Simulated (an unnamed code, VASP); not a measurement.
# Cross-check of Ta8P (P/Ta(110)) between VASP and the unnamed code, part 2 of 3

Aim: how closely do two programs agree when they are given the same cell, functional and k mesh? Of the first pair: The structure shown is the start of the unnamed-code relaxation below; VASP solves that cell, so the two are compared at the walk's first step.

VASP 6.6.1 and the unnamed code.

So far: The structure; the unnamed code: relaxation, PBE.

## 3. VASP: single point, PBE, start cell, pair 1

Level of this step: PBE; plane waves and PAW (Ta_pv, P) (VASP).

The same cell, functional, mesh and smearing now go to VASP, with its own data sets.

Lines of VASP's logs that name or quote its potential files are left out.

INCAR

```
SYSTEM = Ta8P
PREC = Accurate
ENCUT = 400
EDIFF = 1E-06
NELM = 120
ISMEAR = -1
SIGMA = 0.1
LREAL = .FALSE.
ALGO = Normal
GGA = PE
NBANDS = 115
LASPH = .TRUE.
LORBIT = 11
LWAVE = .FALSE.
LCHARG = .FALSE.
ISIF = 2
LDIPOL = .TRUE.
IDIPOL = 3
DIPOL = 0.5 0.5 0.48
LVHAR = .TRUE.
GGA_COMPAT = .FALSE.
NELMDL = -8
KPAR = 4
```

POSCAR

```
Ta8P
1.0
    4.6810468914     -3.3100000000      0.0000000000
    4.6810468914      3.3100000000      0.0000000000
    0.0000000000      0.0000000000     27.3007348452
Ta P
16 2
Direct
    0.9999999762      0.9999999762      0.3296614560
    0.2499999820      0.2499999820      0.4153925916
    0.9999999762      0.9999999762      0.5012116003
    0.2499999820      0.2499999820      0.5836032286
    0.9999999820      0.4999999820      0.3296614560
    0.2499999878      0.7499999878      0.4153925916
    0.9999999820      0.4999999820      0.5012116003
    0.2499999878      0.7499999878      0.5836032286
    0.4999999762      0.9999999762      0.3296614560
    0.7499999820      0.2499999820      0.4153925916
    0.4999999762      0.9999999762      0.5012116003
    0.7499999820      0.2499999820      0.5836032286
    0.4999999820      0.4999999820      0.3296614560
    0.7499999878      0.7499999878      0.4153925916
    0.4999999820      0.4999999820      0.5012116003
    0.7499999878      0.7499999878      0.5836032286
    0.4199999881      0.4199999881      0.6703385496
    0.9199999881      0.4199999881      0.6703385496
```

KPOINTS

```
Automatic mesh
0
Gamma
6 6 1
0 0 0
```

The projector-augmented-wave data sets are Ta_pv and P (PBE family, release 64).

Command:

```console
mpirun -np 4 vasp_std
```

Numbers of over 12 decimals in the logs are rounded to 6 here.

Log:

```text
[banner, memory and clock lines left out]
running    4 mpi-ranks, on    1 nodes
 distrk:  each k-point on    1 cores,    4 groups
 distr:  one band on    1 cores,    1 groups

 POSCAR found type information on POSCAR TaP
 POSCAR found :  2 types and      18 ions
|                                                                             |
|               ----> ADVICE to this user running VASP <----                  |
|                                                                             |
|     You have a (more or less) 'large supercell' and for larger cells it     |
|     might be more efficient to use real-space projection operators.         |
|     Therefore, try LREAL= Auto in the INCAR file.                           |
|     Mind: For very accurate calculation, you might also keep the            |
|     reciprocal projection scheme (i.e. LREAL=.FALSE.).                      |
|                                                                             |

 LDA part: xc-table for (Slater+PW92), standard interpolation
 POSCAR, INCAR and KPOINTS ok, starting setup
 FFT: planning ... GRIDC
 FFT: planning ... GRID_SOFT
 FFT: planning ... GRID
 WAVECAR not read
 entering main loop
       N       E                     dE             d eps       ncg     rms          rms(c)
DAV:   1     0.142055475182E+04    0.14206E+04   -0.92661E+04  5848   0.117E+03
DAV:   2    -0.125821590802E+03   -0.15464E+04   -0.15135E+04  5381   0.348E+02
DAV:   3    -0.202210258077E+03   -0.76389E+02   -0.72629E+02  5704   0.666E+01
DAV:   4    -0.206380929587E+03   -0.41707E+01   -0.40872E+01  6200   0.129E+01
DAV:   5    -0.206531119729E+03   -0.15019E+00   -0.14929E+00  6128   0.230E+00
DAV:   6    -0.206538917721E+03   -0.77980E-02   -0.77740E-02  6272   0.454E-01
DAV:   7    -0.206539325894E+03   -0.40817E-03   -0.40738E-03  6120   0.933E-02
DAV:   8    -0.206539356093E+03   -0.30199E-04   -0.30157E-04  6008   0.209E-02    0.520E+01
DAV:   9    -0.241069846001E+03   -0.34530E+02   -0.22972E+02  6730   0.498E+01    0.332E+01
DAV:  10    -0.450452982802E+03   -0.20938E+03   -0.27060E+03  6694   0.771E+01    0.475E+01
DAV:  11    -0.229476515954E+03    0.22098E+03   -0.97086E+02  6466   0.537E+01    0.348E+01
DAV:  12    -0.201549232205E+03    0.27927E+02   -0.27812E+02  6424   0.298E+01    0.155E+01
DAV:  13    -0.192715941340E+03    0.88333E+01   -0.80503E+01  6192   0.155E+01    0.742E+00
DAV:  14    -0.193042187582E+03   -0.32625E+00   -0.15844E+01  6040   0.969E+00    0.519E+00
[...]
DAV:  32    -0.192355246385E+03   -0.15848E-04   -0.13877E-06  3696   0.365E-03    0.300E-03
DAV:  33    -0.192355266503E+03   -0.20118E-04   -0.99367E-07  3504   0.369E-03    0.114E-03
DAV:  34    -0.192355276969E+03   -0.10466E-04   -0.99054E-07  3664   0.169E-03    0.903E-04
DAV:  35    -0.192355285922E+03   -0.89533E-05   -0.27759E-07  3296   0.128E-03    0.427E-04
DAV:  36    -0.192355295824E+03   -0.99023E-05   -0.28724E-07  3232   0.881E-04    0.423E-04
DAV:  37    -0.192355302063E+03   -0.62393E-05   -0.20184E-07  3240   0.551E-04    0.273E-04
DAV:  38    -0.192355305424E+03   -0.33610E-05   -0.13337E-07  3128   0.482E-04    0.196E-04
DAV:  39    -0.192355306314E+03   -0.88971E-06   -0.44427E-08  2752   0.332E-04
   1 F= -.19235531E+03 E0= -.19199683E+03  d E =-.716953E+00
```

Hardware: 4 MPI ranks of AMD EPYC 9R45 (Zen 5), shared host.

OUTCAR, selected parts (step 3):

```text
ion  position               nearest neighbor table
   1  1.000  1.000  0.330-  10 2.87   6 2.87   5 2.87   9 2.87   9 2.87   5 2.87  14 3.31   2 3.31
                            13 3.31  13 3.31
   2  0.250  0.250  0.415-   5 2.87   9 2.87   6 2.87  10 2.87  10 2.87   6 2.87   7 2.87  11 2.87
                            13 3.31   1 3.31  14 3.31  14 3.31  15 3.31   3 3.31
   3  1.000  1.000  0.501-  12 2.79   8 2.79   7 2.87  11 2.87  11 2.87   7 2.87  10 2.87   6 2.87
                            16 3.25   4 3.25  15 3.31  15 3.31  14 3.31   2 3.31
   4  0.250  0.250  0.584-   7 2.79  11 2.79  17 2.85   8 2.87  12 2.87  12 2.87   8 2.87  18 2.98
                            15 3.25   3 3.25  16 3.31  16 3.31
   5  1.000  0.500  0.330-   2 2.87  14 2.87   1 2.87  13 2.87  13 2.87   1 2.87  10 3.31   6 3.31
                             9 3.31   9 3.31
   6  0.250  0.750  0.415-  13 2.87   1 2.87   2 2.87  14 2.87  14 2.87   2 2.87  15 2.87   3 2.87
                             9 3.31   5 3.31  10 3.31  10 3.31  11 3.31   7 3.31
   7  1.000  0.500  0.501-   4 2.79  16 2.79   3 2.87  15 2.87  15 2.87   3 2.87   2 2.87  14 2.87
                            12 3.25   8 3.25  11 3.31  11 3.31  10 3.31   6 3.31
   8  0.250  0.750  0.584-  15 2.79   3 2.79   4 2.87  16 2.87  16 2.87   4 2.87  17 2.98  11 3.25
                             7 3.25  12 3.31  12 3.31
   9  0.500  1.000  0.330-   2 2.87  14 2.87  13 2.87   1 2.87   1 2.87  13 2.87   6 3.31  10 3.31
                             5 3.31   5 3.31
  10  0.750  0.250  0.415-   1 2.87  13 2.87  14 2.87   2 2.87   2 2.87  14 2.87  15 2.87   3 2.87
                             5 3.31   9 3.31   6 3.31   6 3.31   7 3.31  11 3.31
  11  0.500  1.000  0.501-   4 2.79  16 2.79  15 2.87   3 2.87   3 2.87  15 2.87   2 2.87  14 2.87
                             8 3.25  12 3.25   7 3.31   7 3.31   6 3.31  10 3.31
  12  0.750  0.250  0.584-  15 2.79   3 2.79  18 2.85  16 2.87   4 2.87   4 2.87  16 2.87  17 2.98
                             7 3.25  11 3.25   8 3.31   8 3.31
  13  0.500  0.500  0.330-   6 2.87  10 2.87   9 2.87   5 2.87   5 2.87   9 2.87   2 3.31  14 3.31
                             1 3.31   1 3.31
  14  0.750  0.750  0.415-   5 2.87   9 2.87  10 2.87   6 2.87   6 2.87  10 2.87   7 2.87  11 2.87
                             1 3.31  13 3.31   2 3.31   2 3.31   3 3.31  15 3.31
  15  0.500  0.500  0.501-  12 2.79   8 2.79  11 2.87   7 2.87   7 2.87  11 2.87  10 2.87   6 2.87
                             4 3.25  16 3.25   3 3.31   3 3.31   2 3.31  14 3.31
  16  0.750  0.750  0.584-   7 2.79  11 2.79  12 2.87   8 2.87   8 2.87  12 2.87  18 2.98   3 3.25
                            15 3.25   4 3.31   4 3.31
  17  0.420  0.420  0.670-   4 2.85  18 2.87  18 2.87  12 2.98   8 2.98
  18  0.920  0.420  0.670-  12 2.85  17 2.87  17 2.87   4 2.98  16 2.98

  LATTYP: Found a base centered orthorhombic cell.
 ALAT       =     6.6200000000
 B/A-ratio  =     1.4142135624
 C/A-ratio  =     4.1239780733

 Subroutine GETGRP returns: Found  1 space group operations
 (whereof  1 operations were pure point group operations)

The static configuration has the point symmetry C_1 .

 Found     20 irreducible k-points:

   k-points           NKPTS =     20   k-points in BZ     NKDIM =     20   number of bands    NBANDS=    115

   dimension x,y,z NGX =    40 NGY =   40 NGZ =  180
   dimension x,y,z NGXF=    80 NGYF=   80 NGZF=  360

   ENCUT  =  400.0 eV  29.40 Ry    5.42 a.u.   9.35  9.35 44.52*2*pi/ulx,y,z

   NELECT =     186.0000    total number of electrons

 k-points in reciprocal lattice and weights: Automatic mesh
   0.00000000  0.00000000  0.00000000       0.028
   0.16666667  0.00000000  0.00000000       0.056
   0.00000000 -0.16666667  0.00000000       0.056
   0.33333333 -0.00000000  0.00000000       0.056
   0.00000000 -0.33333333  0.00000000       0.056
   0.50000000  0.00000000  0.00000000       0.028
   0.00000000  0.50000000  0.00000000       0.028
   0.16666667  0.16666667  0.00000000       0.056
   0.33333333  0.16666667  0.00000000       0.056
[...]
-0.33333333  0.33333333  0.00000000       0.056
   0.50000000  0.50000000  0.00000000       0.028

 dipolmoment           0.000000      0.000000      0.108381 electrons x Angstroem

 average (electrostatic) potential at core
       1 -43.3198       2 -42.8830       3 -42.7861       4 -43.2671       5 -43.3124
       6 -42.8827       7 -42.7706       8 -43.3328       9 -43.3198      10 -42.8830
      11 -42.7861      12 -43.2671      13 -43.3124      14 -42.8827      15 -42.7706
      16 -43.3329      17 -89.3750      18 -89.3750

 E-fermi :  -0.8598

 k-point     1 :       0.0000    0.0000    0.0000
  band No.  band energies     occupation
    ...
     86      -1.1687      1.91284
     87      -1.1026      1.83782
     88      -1.0032      1.61496
     89      -0.8723      1.06241
     90      -0.7509      0.50353
     91      -0.5641      0.09881
     92      -0.4335      0.02776
     93      -0.4270      0.02603
     94      -0.3995      0.01983
     95      -0.2995      0.00735
    ...

 k-point     2 :       0.1667    0.0000    0.0000
  band No.  band energies     occupation
    ...
     87      -1.1811      1.92265
     88      -1.1207      1.86289
     89      -1.0040      1.61752
     90      -0.9792      1.53471
     91      -0.7785      0.61446
     92      -0.7024      0.34331
     93      -0.6227      0.17085
     94      -0.5137      0.06089
     95      -0.4398      0.02953
     96      -0.2015      0.00276
    ...

 k-point     3 :       0.0000   -0.1667    0.0000
  band No.  band energies     occupation
    ...
     87      -1.1754      1.91825
     88      -1.0844      1.80853
     89      -1.0803      1.80128
     90      -0.9221      1.30173
     91      -0.7599      0.53820
     92      -0.6650      0.24947
     93      -0.5096      0.05847
     94      -0.4945      0.05050
     95      -0.4083      0.02164
     96      -0.1499      0.00165
    ...

  Total      -11.4391258    -10.3974104    -13.1892306      1.6627720      0.3876316      0.6102640
  in kB      -21.6634739    -19.6906681    -24.9778312      3.1489660      0.7340988      1.1557210
  external PRESSURE =     -22.1106577 kB  Pullay stress =       0.0000000 kB

  energy-cutoff  :      400.00
  volume of cell :      846.01
      direct lattice vectors                 reciprocal lattice vectors
     4.681046891 -3.310000000  0.000000000     0.106813713 -0.151057402  0.000000000
     4.681046891  3.310000000  0.000000000     0.106813713  0.151057402  0.000000000
     0.000000000  0.000000000 27.300734845     0.000000000  0.000000000  0.036629051

 POSITION                                       TOTAL-FORCE (eV/Angst)
 -----------------------------------------------------------------------------------
      9.36209      0.00000      9.00000         0.013889     -0.000852      0.368574
      2.34052      0.00000     11.34052        -0.016098     -0.015063     -0.440248
      9.36209      0.00000     13.68345         0.036583     -0.144802     -0.393112
      2.34052      0.00000     15.93280         0.123053      0.071802      2.001199
      7.02157     -1.65500      9.00000        -0.003462     -0.023584      0.425312
      4.68105      1.65500     11.34052         0.021277      0.045982     -0.396312
      7.02157     -1.65500     13.68345        -0.000431      0.120248     -0.195099
      4.68105      1.65500     15.93280        -0.378464     -0.100636      1.234178
      7.02157      1.65500      9.00000         0.013889     -0.000852      0.368574
      4.68105     -1.65500     11.34052        -0.016098     -0.015063     -0.440248
      7.02157      1.65500     13.68345         0.036583     -0.144802     -0.393112
      4.68105     -1.65500     15.93280         0.123053      0.071802      2.001199
      4.68105      0.00000      9.00000        -0.003462     -0.023584      0.425312
      7.02157      0.00000     11.34052         0.021277      0.045982     -0.396312
      4.68105      0.00000     13.68345        -0.000431      0.120248     -0.195099
      7.02157      0.00000     15.93280        -0.378464     -0.100636      1.234178
      3.93208      0.00000     18.30073         0.203652      0.046906     -2.604492
      6.27260     -1.65500     18.30073         0.203652      0.046906     -2.604492
 -----------------------------------------------------------------------------------
    total drift:                               -0.000229     -0.000017      0.000184

  FREE ENERGIE OF THE ION-ELECTRON SYSTEM (eV)
  ---------------------------------------------------
  free  energy   TOTEN  =      -192.3553063141 eV

  energy  without entropy=     -191.6383533404  energy(sigma->0) =     -191.99682983

 vacuum level on the upper side and lower side of the slab         4.561         3.928

 total charge
# of ion       s       p       d       tot
------------------------------------------
    1        0.375   6.089   2.359   8.822
    2        0.368   6.175   2.362   8.905
    3        0.373   6.183   2.390   8.946
    4        0.360   6.147   2.339   8.847
    5        0.375   6.088   2.361   8.823
    6        0.369   6.174   2.365   8.908
    7        0.370   6.183   2.395   8.949
    8        0.369   6.112   2.371   8.852
    9        0.375   6.089   2.359   8.822
   10        0.368   6.175   2.362   8.905
   11        0.373   6.183   2.390   8.946
   12        0.360   6.147   2.339   8.847
   13        0.375   6.088   2.361   8.823
   14        0.369   6.174   2.365   8.908
   15        0.370   6.183   2.395   8.949
   16        0.369   6.112   2.371   8.852
   17        1.123   1.205   0.000   2.329
   18        1.123   1.205   0.000   2.329
--------------------------------------------------
tot          8.167 100.713  37.883 146.762

[... 3 further parts left out ...]
```

## 4. Comparison

Known differences besides the potentials themselves: the data sets hold 218 valence electrons in the unnamed code (on its default PAW (the set named soft_2) files) and 186 in VASP; the cutoff is 420 eV in the unnamed code and 400 eV in VASP. Total energies have different zeros and are not compared.

Forces on 10 of the 18 atoms, those with the largest forces and the largest differences (eV/Å; atoms numbered as in POSCAR):

```
atom         unnamed x, y, z            VASP x, y, z
 Ta2  -0.016, -0.015, -0.433  -0.016, -0.015, -0.440
 Ta4     0.126, 0.073, 1.996     0.123, 0.072, 2.001
 Ta6    0.021, 0.046, -0.389    0.021, 0.046, -0.396
 Ta8   -0.381, -0.103, 1.232   -0.378, -0.101, 1.234
Ta10  -0.016, -0.015, -0.433  -0.016, -0.015, -0.440
Ta12     0.126, 0.073, 1.996     0.123, 0.072, 2.001
Ta14    0.021, 0.046, -0.389    0.021, 0.046, -0.396
Ta16   -0.381, -0.103, 1.232   -0.378, -0.101, 1.234
 P17    0.204, 0.048, -2.607    0.204, 0.047, -2.604
 P18    0.204, 0.048, -2.607    0.204, 0.047, -2.604
```

The forces differ by 2.8 meV/Å r.m.s., which is 0.4 % of the r.m.s. force of 0.705 eV/Å (both taken over all components). Where the cell holds vacuum, a pressure given here is an average over it and none of the material.

## 5. The unnamed code: relaxation, PBE

This run makes the geometry at which the two programs are then compared.

The structure compared here is the end of the unnamed-code relaxation.

This is the run of step 2 again, met here at its other cell.

[end of part 2 of 3]

[Lines on the potential files, build, host, timing and source positions are cut from VASP's logs without a mark.]

[Logs are printed without paths, hosts, clocks, repeated set-up lines and the standing remarks that a program may print on its own settings, such as how far it seeks lower states.]

[Hosts, paths, dates, database ids (printed as entryN), source tags and the programs' standing remarks are cut or masked in the printed files.]

[VASP runs that did not converge can be left out without a line of their own.]
